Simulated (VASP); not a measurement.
Calculation: LDA (Ceperley-Alder, Perdew-Zunger), VASP's LDA PAW potentials (set 64) (plane waves; VASP).

A VASP calculation is set up with these files.

File KPOINTS:
```
Automatic mesh
0
Gamma
14 14 14
0 0 0
```

File POSCAR:
```
FeO
8.8265130
  0.4999999775   0.2802174161   0.2802174161
  0.2802174161   0.4999999775   0.2802174161
  0.2802174161   0.2802174161   0.4999999775
Fe O
2 2
Cartesian
  0.0000000000   0.0000000000   0.0000000000
  0.5302174048   0.5302174048   0.5302174048
  0.2651087024   0.2651087024   0.2651087024
  0.7953261072   0.7953261072   0.7953261072
```

**INCAR**
```
! general
SYSTEM  = FeO
PREC    = Accurate
ENCUT   = 520
LREAL   = .FALSE.   ! projection in real space or not
LASPH   = .TRUE.   ! aspherical one-centre terms

! electronic loop
EDIFF   = 1E-7
NELM    = 100   ! most electronic steps
ALGO    = Normal
LMAXMIX = 4   ! l cut-off of mixed one-centre charges

! smearing
ISMEAR  = -5   ! tetrahedra, Bloechl

! spin
ISPIN   = 2
MAGMOM  = 3.2 -3.2 2*0.0

! ions
ISIF    = 2   ! forces and stress, cell fixed

! output
LWAVE   = .FALSE.
LCHARG  = .TRUE.
LORBIT  = 11
NEDOS   = 601   ! DOS grid
```

POTCAR, in this order: Fe O (LDA.64 set). Program: vasp_std.

For a metal the tetrahedron method with Blöchl corrections gives inexact stress and forces.

### Question
What does the run give for the energy per atom (σ→0), cell moment, band gap (on the k-mesh)?

### Answer

* **energy per atom (σ→0)**: -8.320 eV/atom
* **cell moment**: 0.00 μB
* **band gap (on the k-mesh)**: none (metal, semimetal or under 0.01 eV)

File OSZICAR:
```
...
DAV:  11    -0.332783164308E+02    0.21414E-03   -0.20412E-02 31964   0.185E+00    0.120E-01
DAV:  12    -0.332783094534E+02    0.69774E-05   -0.92761E-04 31886   0.429E-01    0.958E-02
DAV:  13    -0.332782997622E+02    0.96912E-05   -0.10330E-04 25818   0.269E-01    0.344E-02
DAV:  14    -0.332783005968E+02   -0.83466E-06   -0.41645E-05 33646   0.950E-02    0.808E-03
DAV:  15    -0.332782986796E+02    0.19172E-05   -0.21006E-06 21290   0.163E-02    0.690E-03
DAV:  16    -0.332782966976E+02    0.19820E-05   -0.21669E-06 29552   0.179E-02    0.175E-03
DAV:  17    -0.332782967113E+02   -0.13633E-07   -0.43339E-08 10606   0.289E-03
   1 F= -.33278297E+02 E0= -.33278297E+02  d E =0.000000E+00  mag=     0.0000
```

The compound is FeO in the rock salt, AFM-II order structure. It was relaxed first, which changed the volume by -13 %.
